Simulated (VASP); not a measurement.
OSZICAR of a VASP run on Mg3Sb2 (a-la2o3):

File OSZICAR:
```
       N       E                     dE             d eps       ncg     rms          rms(c)
DAV:   1     0.440262944619E+02    0.44026E+02   -0.56355E+03   408   0.113E+03
DAV:   2    -0.310960549026E+02   -0.75122E+02   -0.69219E+02   504   0.223E+02
DAV:   3    -0.388683852697E+02   -0.77723E+01   -0.74403E+01   632   0.746E+01
DAV:   4    -0.391303808512E+02   -0.26200E+00   -0.26099E+00   524   0.143E+01
DAV:   5    -0.391401149632E+02   -0.97341E-02   -0.97286E-02   632   0.323E+00    0.423E+00
DAV:   6    -0.414543859389E+02   -0.23143E+01   -0.84795E+00   408   0.391E+01    0.328E+00
DAV:   7    -0.421595971474E+02   -0.70521E+00   -0.18137E+00   428   0.116E+01    0.690E-01
DAV:   8    -0.421567555737E+02    0.28416E-02   -0.41959E-01   432   0.576E+00    0.101E+00
DAV:   9    -0.421679054937E+02   -0.11150E-01   -0.21003E-01   408   0.597E+00    0.359E-01
DAV:  10    -0.422589505697E+02   -0.91045E-01   -0.73277E-02   408   0.337E+00    0.707E-02
DAV:  11    -0.422586858319E+02    0.26474E-03   -0.15037E-02   448   0.164E+00    0.478E-02
DAV:  12    -0.422657613334E+02   -0.70755E-02   -0.63715E-03   416   0.911E-01    0.375E-02
DAV:  13    -0.422660172891E+02   -0.25596E-03   -0.82721E-04   504   0.233E-01    0.152E-02
DAV:  14    -0.422662692421E+02   -0.25195E-03   -0.36970E-04   424   0.285E-01    0.667E-03
DAV:  15    -0.422663182705E+02   -0.49028E-04   -0.68782E-05   440   0.117E-01    0.721E-03
DAV:  16    -0.422663290260E+02   -0.10755E-04   -0.70733E-06   480   0.351E-02    0.502E-03
DAV:  17    -0.422663263695E+02    0.26565E-05   -0.38339E-06   444   0.255E-02    0.239E-03
DAV:  18    -0.422663303230E+02   -0.39536E-05   -0.16165E-06   424   0.186E-02    0.565E-04
DAV:  19    -0.422663302177E+02    0.10532E-06   -0.66424E-08   332   0.282E-03    0.417E-04
DAV:  20    -0.422663302982E+02   -0.80472E-07   -0.80329E-08   272   0.369E-03
   1 F= -.42266330E+02 E0= -.42266330E+02  d E =-.422663E+02
       N       E                     dE             d eps       ncg     rms          rms(c)
DAV:   1    -0.422663929491E+02   -0.62731E-04   -0.66644E-04   472   0.150E-01    0.119E-02
DAV:   2    -0.422663862140E+02    0.67351E-05   -0.22564E-05   472   0.328E-02    0.703E-03
DAV:   3    -0.422663832967E+02    0.29173E-05   -0.12764E-05   492   0.200E-02    0.695E-04
DAV:   4    -0.422663835421E+02   -0.24534E-06   -0.90590E-07   448   0.666E-03    0.574E-04
DAV:   5    -0.422663835734E+02   -0.31309E-07   -0.73027E-08   288   0.269E-03
   2 F= -.42266384E+02 E0= -.42266384E+02  d E =-.532752E-04
```

Task: Which electronic solver shows in the log?

Result: It is blocked Davidson (ALGO = Normal, or the opening steps of other solvers). The INCAR had ALGO = Normal.

Task: Can the final energy be trusted as converged?

Result: The calculation finished and met its thresholds. It stopped with EDIFF = 1E-7, NELM = 100, NSW = 30 and EDIFFG = -0.01 after 2 ionic steps (TPSS meta-GGA, plane waves, VASP's PBE PAW potentials (set 64)).

The compound is Mg3Sb2 in the a-la2o3 structure. This run relaxes it. Symmetry was kept, so distortions that lower it aren't found.
